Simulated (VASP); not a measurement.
All values below come from PBE GGA, VASP's PBE PAW potentials (set 64) (plane waves; VASP).

The input files of a VASP run:

**POSCAR**
```
Ba(110) slab
1
    4.3536587036     0.0000000000    -0.0000000000
   -1.4512192341     4.1046685071    -0.0000000000
    0.0000000000    -0.0000000000    29.2404168615
Ba
4
Direct
  0.7500000000   0.2500000000   0.3176460000
  0.2500000000   0.7500000000   0.4392150000
  0.7500000000   0.2500000000   0.5607850000
  0.2500000000   0.7500000000   0.6823540000
```

File KPOINTS:
```
Automatic mesh
0
Gamma
7 7 1
0 0 0
```

### INCAR
```
ALGO=Normal
DIPOL=0.5 0.5 0.5
EDIFF=1E-5
EDIFFG=-0.03
ENCUT=400
GGA=PE
IBRION=2
IDIPOL=3
ISIF=2
ISMEAR=1
LASPH=T
LCHARG=F
LDIPOL=T
LMAXMIX=4
LREAL=F
LWAVE=T
NELM=100
NELMIN=4
NSW=50
PREC=Normal
SIGMA=0.1
SYSTEM=Ba(110) slab
```

POTCAR, in this order: Ba_sv (PBE.64 set). Program: vasp_std.

Output of the run:

### OUTCAR
```
 ion  position               nearest neighbor table
   1  0.750  0.250  0.318-   2 4.35   2 4.35
   2  0.250  0.750  0.439-   1 4.35   1 4.35   3 4.35   3 4.35
   3  0.750  0.250  0.561-   4 4.35   4 4.35   2 4.35   2 4.35
   4  0.250  0.750  0.682-   3 4.35   3 4.35
  LATTYP: Found a base centered orthorhombic cell.
 ALAT       =     5.0271720109
 B/A-ratio  =     1.4142134864
 C/A-ratio  =     5.8164743116
 Subroutine PRICEL returns:
 Original cell was already a primitive cell.
 Subroutine GETGRP returns: Found  8 space group operations
The static configuration has the point symmetry C_2h.
 The point group associated with its full space group is D_2h.
The dynamic configuration has the point symmetry C_2h.
 Subroutine INISYM returns: Found  8 space group operations
 Subroutine IBZKPT returns following result:
 Found     16 irreducible k-points:

 Following reciprocal coordinates:
            Coordinates               Weight
  0.000000  0.000000  0.000000      1.000000
  0.142857  0.000000  0.000000      4.000000
  0.285714 -0.000000  0.000000      4.000000
  0.428571  0.000000  0.000000      4.000000
  0.142857  0.142857  0.000000      2.000000
  0.285714  0.142857  0.000000      4.000000
  0.428571  0.142857  0.000000      4.000000
 -0.428571  0.142857  0.000000      4.000000
 -0.285714  0.142857  0.000000      4.000000
 -0.142857  0.142857  0.000000      2.000000
  0.285714  0.285714  0.000000      2.000000
  0.428571  0.285714  0.000000      4.000000
 -0.428571  0.285714  0.000000      4.000000
 -0.285714  0.285714  0.000000      2.000000
  0.428571  0.428571  0.000000      2.000000
 -0.428571  0.428571  0.000000      2.000000
   k-points           NKPTS =     16   k-points in BZ     NKDIM =     16   number of bands    NBANDS=     24
   number of dos      NEDOS =    301   number of ions     NIONS =      4
   total plane-waves  NPLWV =  82944
...
```

### OSZICAR
```
       N       E                     dE             d eps       ncg     rms          rms(c)
DAV:   1     0.355192340506E+03    0.35519E+03   -0.13414E+04   880   0.100E+03
DAV:   2     0.407085876938E+02   -0.31448E+03   -0.31216E+03  1200   0.236E+02
DAV:   3    -0.628726128120E+01   -0.46996E+02   -0.46576E+02  1216   0.916E+01
DAV:   4    -0.785344920960E+01   -0.15662E+01   -0.15597E+01  1024   0.176E+01
DAV:   5    -0.791444473612E+01   -0.60996E-01   -0.60631E-01  1216   0.327E+00    0.364E+00
DAV:   6    -0.749857292776E+01    0.41587E+00   -0.14380E+01  1048   0.819E+00    0.296E+00
DAV:   7    -0.705045549281E+01    0.44812E+00   -0.66191E+00  1024   0.359E+00    0.161E+00
DAV:   8    -0.692875754598E+01    0.12170E+00   -0.10866E+00   960   0.226E+00    0.403E-01
DAV:   9    -0.692456739936E+01    0.41901E-02   -0.10297E-01   976   0.856E-01    0.211E-01
DAV:  10    -0.692262502888E+01    0.19424E-02   -0.13649E-02  1024   0.323E-01    0.121E-01
DAV:  11    -0.692368570656E+01   -0.10607E-02   -0.80247E-03   984   0.241E-01    0.604E-02
DAV:  12    -0.692446775676E+01   -0.78205E-03   -0.13784E-03  1000   0.102E-01    0.398E-02
DAV:  13    -0.692562340075E+01   -0.11556E-02   -0.11478E-03   968   0.696E-02    0.248E-02
DAV:  14    -0.692602424296E+01   -0.40084E-03   -0.36510E-04  1008   0.476E-02    0.144E-02
DAV:  15    -0.692636838684E+01   -0.34414E-03   -0.21527E-04   736   0.323E-02    0.114E-02
DAV:  16    -0.692647020471E+01   -0.10182E-03   -0.13588E-04   744   0.245E-02    0.415E-03
DAV:  17    -0.692650496664E+01   -0.34762E-04   -0.19247E-05   688   0.111E-02    0.255E-03
DAV:  18    -0.692651331821E+01   -0.83516E-05   -0.12123E-05   648   0.849E-03
   1 F= -.69265133E+01 E0= -.69252121E+01  d E =-.692651E+01
       N       E                     dE             d eps       ncg     rms          rms(c)
DAV:   1    -0.692725867506E+01   -0.75371E-03   -0.75863E-02   792   0.131E+00    0.427E-02
DAV:   2    -0.692735864282E+01   -0.99968E-04   -0.17218E-03   936   0.212E-01    0.145E-02
DAV:   3    -0.692736937536E+01   -0.10733E-04   -0.23076E-04  1264   0.432E-02    0.813E-03
DAV:   4    -0.692736891441E+01    0.46095E-06   -0.95175E-05   768   0.154E-02
   2 F= -.69273689E+01 E0= -.69260679E+01  d E =-.855596E-03
       N       E                     dE             d eps       ncg     rms          rms(c)
DAV:   1    -0.692850002632E+01   -0.11307E-02   -0.68302E-01   784   0.392E+00    0.128E-01
DAV:   2    -0.692932522724E+01   -0.82520E-03   -0.15211E-02   880   0.636E-01    0.438E-02
DAV:   3    -0.692937057192E+01   -0.45345E-04   -0.17014E-03  1280   0.127E-01    0.218E-02
DAV:   4    -0.692936180251E+01    0.87694E-05   -0.73416E-04   776   0.423E-02    0.142E-02
DAV:   5    -0.692935166610E+01    0.10136E-04   -0.13591E-04   752   0.222E-02    0.638E-03
DAV:   6    -0.692935434209E+01   -0.26760E-05   -0.86127E-06   712   0.116E-02
   3 F= -.69293543E+01 E0= -.69280788E+01  d E =-.284102E-02
       N       E                     dE             d eps       ncg     rms          rms(c)
DAV:   1    -0.692752891875E+01    0.18227E-02   -0.27309E+00   776   0.785E+00    0.255E-01
DAV:   2    -0.693086467454E+01   -0.33358E-02   -0.60713E-02   880   0.128E+00    0.860E-02
DAV:   3    -0.693101059824E+01   -0.14592E-03   -0.65606E-03  1280   0.258E-01    0.415E-02
DAV:   4    -0.693098758231E+01    0.23016E-04   -0.26062E-03  1024   0.820E-02    0.270E-02
DAV:   5    -0.693094587059E+01    0.41712E-04   -0.52584E-04   760   0.432E-02    0.124E-02
DAV:   6    -0.693095338405E+01   -0.75135E-05   -0.30383E-05   736   0.221E-02
   4 F= -.69309534E+01 E0= -.69297454E+01  d E =-.444007E-02
```

**OUTCAR**
```
------------------------ aborting loop because EDIFF is reached ----------------------------------------
  FORCE on cell =-STRESS in cart. coord.  units (eV):
  Direction    XX          YY          ZZ          XY          YZ          ZX
  --------------------------------------------------------------------------------------
  Total        0.0168178     -0.1777375     -0.3162102     -0.2751428     -0.0000000      0.0000000
  in kB        0.0515661     -0.5449712     -0.9695505     -0.8436314     -0.0000000      0.0000000
  external PRESSURE =      -0.4876519 kB  Pullay stress =       0.0000000 kB
  volume of cell :      522.54
      direct lattice vectors                 reciprocal lattice vectors
     4.353658704  0.000000000  0.000000000     0.229691868  0.081208326  0.000000000
    -1.451219234  4.104668507  0.000000000     0.000000000  0.243625033  0.000000000
     0.000000000  0.000000000 29.240416862     0.000000000  0.000000000  0.034199239
 POSITION                                       TOTAL-FORCE (eV/Angst)
 -----------------------------------------------------------------------------------
      2.90244      1.02617      9.32044        -0.000000     -0.000000      0.022459
      0.00000      3.07850     12.81065         0.000000      0.000000      0.020336
      2.90244      1.02617     16.42977         0.000000     -0.000000     -0.020336
      0.00000      3.07850     19.91997         0.000000      0.000000     -0.022459
 -----------------------------------------------------------------------------------
    total drift:                               -0.000000     -0.000000      0.000000
  FREE ENERGIE OF THE ION-ELECTRON SYSTEM (eV)
  ---------------------------------------------------
  free  energy   TOTEN  =        -6.9309533840 eV

  energy  without entropy=       -6.9273295300  energy(sigma->0) =       -6.92974543

 reached required accuracy - stopping structural energy minimisation
```
(Selected blocks of OUTCAR.)

### CONTCAR
```
Ba(110) slab
   1.00000000000000
     4.3536587035999998    0.0000000000000000    0.0000000000000000
    -1.4512192341000001    4.1046685071000004    0.0000000000000000
     0.0000000000000000    0.0000000000000000   29.2404168615000017
  Ba
     4
Direct
     0.7500000000000000    0.2500000000000000    0.3187520344930216
     0.2500000000000000    0.7500000000000000    0.4381144781867154
     0.7500000000000000    0.2500000000000000    0.5618855218132847
     0.2500000000000000    0.7500000000000000    0.6812479655069783
```

The cell is a thin slab with vacuum, built from Ba (bcc): (110) face.
